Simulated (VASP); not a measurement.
A convergence study with VASP on CsI (CsCl type): a few settings are varied, all else stays as given below, so the limit is that of these other settings. The cell's lengths are 1 % over those of the tabulated start and one atom is moved, so it is off equilibrium.

```yaml
crystal:
  lattice:
    - [4.61570, 0.00000, 0.00000]
    - [0.00000, 4.61570, 0.00000]
    - [0.00000, 0.00000, 4.61570]
  atoms:
    - { symbol: Cs, position: [0.00000, 0.00000, 0.00000] }
    - { symbol: I, position: [0.51313, 0.50000, 0.50000] }
```

Calculation: PBE GGA, VASP's PBE PAW potentials (set 64) (plane waves; VASP 6.6.1). The last row used: 550 eV cut-off, 5×5×5 Γ-centred mesh, Gaussian smearing of 0.050 eV, potentials Cs_sv I.

```json
[
 {"setting": "ALGO = Normal, EDIFF = 1E-2", "E (eV/atom)": "-2.7183", "pressure (GPa)": "0.47", "largest force (eV/Å)": "0.039", "electronic steps": "8"},
 {"setting": "ALGO = Normal, EDIFF = 1E-3", "E (eV/atom)": "-2.7185", "pressure (GPa)": "0.44", "largest force (eV/Å)": "0.039", "electronic steps": "9"},
 {"setting": "ALGO = Normal, EDIFF = 1E-4", "E (eV/atom)": "-2.7186", "pressure (GPa)": "0.35", "largest force (eV/Å)": "0.039", "electronic steps": "10"},
 {"setting": "ALGO = Normal, EDIFF = 1E-5", "E (eV/atom)": "-2.7186", "pressure (GPa)": "0.39", "largest force (eV/Å)": "0.040", "electronic steps": "11"},
 {"setting": "ALGO = Normal, EDIFF = 1E-6", "E (eV/atom)": "-2.7186", "pressure (GPa)": "0.40", "largest force (eV/Å)": "0.040", "electronic steps": "12"},
 {"setting": "ALGO = Normal, EDIFF = 1E-7", "E (eV/atom)": "-2.7186", "pressure (GPa)": "0.39", "largest force (eV/Å)": "0.040", "electronic steps": "13"},
 {"setting": "ALGO = Normal, EDIFF = 1E-8", "E (eV/atom)": "-2.7186", "pressure (GPa)": "0.39", "largest force (eV/Å)": "0.040", "electronic steps": "16"},
 {"setting": "ALGO = Normal, EDIFF = 1E-9", "E (eV/atom)": "-2.7186", "pressure (GPa)": "0.39", "largest force (eV/Å)": "0.040", "electronic steps": "18"},
 {"setting": "ALGO = Fast, EDIFF = 1E-2", "E (eV/atom)": "-2.7190", "pressure (GPa)": "0.97", "largest force (eV/Å)": "0.038", "electronic steps": "8"},
 {"setting": "ALGO = Fast, EDIFF = 1E-3", "E (eV/atom)": "-2.7185", "pressure (GPa)": "0.41", "largest force (eV/Å)": "0.039", "electronic steps": "10"},
 {"setting": "ALGO = Fast, EDIFF = 1E-4", "E (eV/atom)": "-2.7186", "pressure (GPa)": "0.35", "largest force (eV/Å)": "0.039", "electronic steps": "11"},
 {"setting": "ALGO = Fast, EDIFF = 1E-5", "E (eV/atom)": "-2.7186", "pressure (GPa)": "0.39", "largest force (eV/Å)": "0.040", "electronic steps": "14"},
 {"setting": "ALGO = Fast, EDIFF = 1E-6", "E (eV/atom)": "-2.7186", "pressure (GPa)": "0.39", "largest force (eV/Å)": "0.040", "electronic steps": "15"},
 {"setting": "ALGO = Fast, EDIFF = 1E-7", "E (eV/atom)": "-2.7186", "pressure (GPa)": "0.40", "largest force (eV/Å)": "0.040", "electronic steps": "17"},
 {"setting": "ALGO = Fast, EDIFF = 1E-8", "E (eV/atom)": "-2.7186", "pressure (GPa)": "0.40", "largest force (eV/Å)": "0.040", "electronic steps": "17"},
 {"setting": "ALGO = Fast, EDIFF = 1E-9", "E (eV/atom)": "-2.7186", "pressure (GPa)": "0.39", "largest force (eV/Å)": "0.040", "electronic steps": "21"},
 {"setting": "ALGO = All, EDIFF = 1E-2", "E (eV/atom)": "-2.7179", "pressure (GPa)": "0.46", "largest force (eV/Å)": "0.043", "electronic steps": "9"},
 {"setting": "ALGO = All, EDIFF = 1E-3", "E (eV/atom)": "-2.7185", "pressure (GPa)": "0.39", "largest force (eV/Å)": "0.040", "electronic steps": "11"},
 {"setting": "ALGO = All, EDIFF = 1E-4", "E (eV/atom)": "-2.7185", "pressure (GPa)": "0.40", "largest force (eV/Å)": "0.039", "electronic steps": "12"},
 {"setting": "ALGO = All, EDIFF = 1E-5", "E (eV/atom)": "-2.7186", "pressure (GPa)": "0.39", "largest force (eV/Å)": "0.040", "electronic steps": "13"},
 {"setting": "ALGO = All, EDIFF = 1E-6", "E (eV/atom)": "-2.7186", "pressure (GPa)": "0.39", "largest force (eV/Å)": "0.040", "electronic steps": "15"},
 {"setting": "ALGO = All, EDIFF = 1E-7", "E (eV/atom)": "-2.7186", "pressure (GPa)": "0.39", "largest force (eV/Å)": "0.040", "electronic steps": "16"},
 {"setting": "ALGO = All, EDIFF = 1E-8", "E (eV/atom)": "-2.7186", "pressure (GPa)": "0.39", "largest force (eV/Å)": "0.040", "electronic steps": "18"},
 {"setting": "ALGO = All, EDIFF = 1E-9", "E (eV/atom)": "-2.7186", "pressure (GPa)": "0.39", "largest force (eV/Å)": "0.040", "electronic steps": "22"}
]
```

Left out are rungs that failed or repeat a setting and relaxations that didn't move; long series are thinned to 24 rows.

The compound is CsI in the CsCl type structure. The cell was not relaxed at this level, it is distorted from the ideal structure.
